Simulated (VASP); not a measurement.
# MgO (Fm-3m) in VASP: vibrations by perturbation theory with PBE

Aim: the vibrations by perturbation theory of MgO with PBE.

Everything below comes from runs of VASP 6.6.1. Logs are shortened: lines on timing, memory, paths and dates and some standing lists are left out, and cuts for length are marked.

## (1) The cell of the first run

The structure is cubic, space group Fm-3m (No. 225). Conventional cell: a = 4.212 Å, b = 4.212 Å, c = 4.212 Å, α = 90.00°, β = 90.00°, γ = 90.00°. Within 2.8 Å of Mg (site symmetry m-3m) lie 6 O at 2.11 Å. O (site symmetry m-3m) has 6 Mg at 2.11 Å within 2.8 Å.

## (2) Vibrations by perturbation theory, PBE

INCAR

```
PREC     = Accurate       # precision mode
ENCUT    = 600            # plane-wave cutoff, eV
EDIFF    = 1E-8           # SCF threshold, eV
ISMEAR   = 0              # smearing method
SIGMA    = 0.02           # smearing width, eV
LREAL    = False          # projectors in reciprocal space
LASPH    = True           # aspherical terms in the spheres
NELM     = 120            # most SCF steps
ALGO     = Normal         # electronic algorithm
ISIF     = 2              # what is computed and relaxed
LWAVE    = False          # write WAVECAR
LCHARG   = True           # write CHGCAR
GGA      = PE             # functional
NBANDS   = 11             # bands
IBRION   = 8              # ionic algorithm
NSW      = 1              # ionic steps
GGA_COMPAT= False
```

KPOINTS

```
Automatic mesh
0
Gamma
  128 2 2
```

POSCAR

```
MgO
1.0
    0.0000000000      2.1060000000      2.1060000000
    2.1060000000      0.0000000000      2.1060000000
    2.1060000000      2.1060000000      0.0000000000
Mg O
1 1
Direct
    0.0000000000      0.0000000000      0.0000000000
    0.5000000000      0.5000000000      0.5000000000
```

Potentials or basis: VASP PAW PBE potentials, release 64 (Mg, O).

On the command line:

```bash
> cat potpaw_PBE.64/Mg/POTCAR potpaw_PBE.64/O/POTCAR > POTCAR
> mpirun -np 1 vasp_std > vasp.out
```

OUTCAR:

```text
PREC = Accurate
   ENCUT = 600
   EDIFF = 1E-8
   ISMEAR = 0
   LREAL = False
   LASPH = True
   NELM = 120
   ISIF = 2
   GGA = PE
   IBRION = 8
   NSW = 1

 ion  position               nearest neighbor table
   1  0.000  0.000  0.000-   2 2.11   2 2.11   2 2.11   2 2.11   2 2.11   2 2.11
   2  0.500  0.500  0.500-   1 2.11   1 2.11   1 2.11   1 2.11   1 2.11   1 2.11

  LATTYP: Found a face centered cubic cell.
 ALAT       =     4.2120000000

  Lattice vectors:

 A1 = (   0.0000000000,   2.1060000000,   2.1060000000)
 A2 = (   2.1060000000,   0.0000000000,   2.1060000000)
 A3 = (   2.1060000000,   2.1060000000,   0.0000000000)

Analysis of symmetry for initial positions (statically):
=====================================================================
 Subroutine PRICEL returns:
 Original cell was already a primitive cell.

 Routine SETGRP: Setting up the symmetry group for a
 face centered cubic supercell.

 Subroutine GETGRP returns: Found 48 space group operations
 (whereof 48 operations were pure point group operations)
 out of a pool of 48 trial point group operations.

The static configuration has the point symmetry O_h .

Analysis of symmetry for dynamics (positions and initial velocities):
=====================================================================
 Subroutine PRICEL returns:
 Original cell was already a primitive cell.

 Routine SETGRP: Setting up the symmetry group for a
 face centered cubic supercell.

 Subroutine GETGRP returns: Found 48 space group operations
 (whereof 48 operations were pure point group operations)
 out of a pool of 48 trial point group operations.

The dynamic configuration has the point symmetry O_h .

 Subroutine INISYM returns: Found 48 space group operations
[... 521 lines left out ...]
  Total        0.7148344      0.7148344      0.7148344     -0.0000000      0.0000000      0.0000000
  in kB       61.3071185     61.3071185     61.3071185     -0.0000000      0.0000000      0.0000000
  external PRESSURE =      61.3071185 kB  Pullay stress =       0.0000000 kB

 VOLUME and BASIS-vectors are now :
 -----------------------------------------------------------------------------
  energy-cutoff  :      600.00
  volume of cell :       18.68
      direct lattice vectors                 reciprocal lattice vectors
     0.000000000  2.106000000  2.106000000    -0.237416904  0.237416904  0.237416904
     2.106000000  0.000000000  2.106000000     0.237416904 -0.237416904  0.237416904
     2.106000000  2.106000000  0.000000000     0.237416904  0.237416904 -0.237416904

 POSITION                                       TOTAL-FORCE (eV/Angst)
 -----------------------------------------------------------------------------------
      0.00000      0.00000      0.00000        -0.000000     -0.000000     -0.000000
      2.10600      2.10600      2.10600         0.000000      0.000000      0.000000
 -----------------------------------------------------------------------------------
    total drift:                               -0.000000     -0.000000      0.000000

  FREE ENERGIE OF THE ION-ELECTRON SYSTEM (eV)
  ---------------------------------------------------
  free  energy   TOTEN  =       -11.4926948667 eV

  energy  without entropy=      -11.4926948667  energy(sigma->0) =      -11.49269487

[... ionic steps 2 to 3 ...]

--------------------------------------- Ionic step        4  -------------------------------------------

------------------------ aborting loop because EDIFF is reached ----------------------------------------

[... ionic steps 5 to 6 ...]

--------------------------------------- Ionic step        7  -------------------------------------------

 Free energy of the ion-electron system (eV)
  ---------------------------------------------------
  ---------------------------------------------------
  free energy    TOTEN  =        -0.36198817 eV

  energy without entropy =       -0.36198817

------------------------ aborting loop because EDIFF is reached ----------------------------------------

 INTERNAL STRAIN TENSOR  FOR ION    2  DIRECTION 1   (eV/Angst):
 -----------------------------------------------------------------------------
     0.00544 -0.00000  0.00000
     0.00000 -0.00085 -0.00000
     0.00000 -0.00000 -0.00085

 INTERNAL STRAIN TENSOR FOR ION    2 for displacements in x,y,z  (eV/Angst):
          X           Y           Z          XY          YZ          ZX
  --------------------------------------------------------------------------------
  x     0.00000     0.00000     0.00000     0.00000     0.00000     0.00000
  y     0.00000     0.00000     0.00000     0.00000     0.00000     0.00000
  z     0.00000     0.00000     0.00000     0.00000     0.00000     0.00000

 SECOND DERIVATIVES (NOT SYMMETRIZED)
 ------------------------------------
               1X          1Y          1Z          2X          2Y          2Z
  1X    -5.132378    0.000000    0.000000    5.132378    0.000000    0.000000
  1Y     0.000000   -5.132378    0.000000    0.000000    5.132378    0.000000
  1Z     0.000000    0.000000   -5.132378    0.000000    0.000000    5.132378
  2X     5.154754    0.000000    0.000000   -5.154754    0.000000    0.000000
  2Y     0.000000    5.154754    0.000000    0.000000   -5.154754    0.000000
  2Z     0.000000    0.000000    5.154754    0.000000    0.000000   -5.154754

 Eigenvectors and eigenvalues of the dynamical matrix
 ----------------------------------------------------

   1 f  =   11.417002 THz    71.735140 2PiTHz  380.830199 cm-1    47.216906 meV
             X         Y         Z           dx          dy          dz
      0.000000  0.000000  0.000000    -0.000000   -0.629232    0.000000
      2.106000  2.106000  2.106000     0.000000    0.777218    0.000000
[... 21 lines left out ...]
   6 f/i=    0.012145 THz     0.076308 2PiTHz    0.405108 cm-1     0.050227 meV
             X         Y         Z           dx          dy          dz
      0.000000  0.000000  0.000000     0.182120   -0.404410    0.638242
      2.106000  2.106000  2.106000     0.147443   -0.327408    0.516718

--------------------------------------------------------------------------------------------------------

 ELASTIC MODULI CONTR FROM IONIC RELAXATION (kBar)
 Direction    XX          YY          ZZ          XY          YZ          ZX
 --------------------------------------------------------------------------------
 XX           0.0000      0.0000      0.0000      0.0000      0.0000      0.0000
 YY           0.0000      0.0000      0.0000      0.0000      0.0000      0.0000
 ZZ           0.0000      0.0000      0.0000      0.0000      0.0000      0.0000
 XY           0.0000      0.0000      0.0000      0.0000      0.0000      0.0000
 YZ           0.0000      0.0000      0.0000      0.0000      0.0000      0.0000
 ZX           0.0000      0.0000      0.0000      0.0000      0.0000      0.0000
 --------------------------------------------------------------------------------
```

OSZICAR:

```text
N       E                     dE             d eps       ncg     rms          rms(c)
DAV:   1     0.193301986988E+02    0.19330E+02   -0.49808E+03  3126   0.729E+02
DAV:   2    -0.125024968033E+02   -0.31833E+02   -0.30859E+02  3302   0.147E+02
[... 37 lines left out ...]
RMM:   6    -0.361998615751E+00    0.65580E-05   -0.10093E-07  7589   0.239E-03    0.106E-03
RMM:   7    -0.361988557218E+00    0.10059E-04   -0.22277E-08  7118   0.133E-03    0.126E-04
RMM:   8    -0.361988128507E+00    0.42871E-06   -0.45184E-11  7522   0.792E-05    0.440E-05
RMM:   9    -0.361988205682E+00   -0.77176E-07   -0.42287E-11  7444   0.708E-05    0.360E-06
RMM:  10    -0.361988163800E+00    0.41882E-07   -0.69505E-12  7123   0.353E-06    0.178E-06
RMM:  11    -0.361988172211E+00   -0.84107E-08   -0.15119E-11  6541   0.187E-06    0.167E-07
 Linear response finished
```

It took 2.1 min on 1 thread of Intel Xeon (Emerald Rapids), shared host; peak memory 0.26 GiB.

What came out:

```yaml
Highest_phonon_frequency_at_Γ_LO-TO_splitting_left_out: 381 cm⁻¹
```

Phonon frequencies in cm⁻¹ (negative: imaginary):
```
              q point        frequencies
(0.000, 0.000, 0.000)  0 0 0 381 381 381
```

Caveat: the k points lie up to 1.22 Å⁻¹ apart, too coarse for converged energies, forces and pressures; the cell stands under pressure or tension, which shifts response properties.
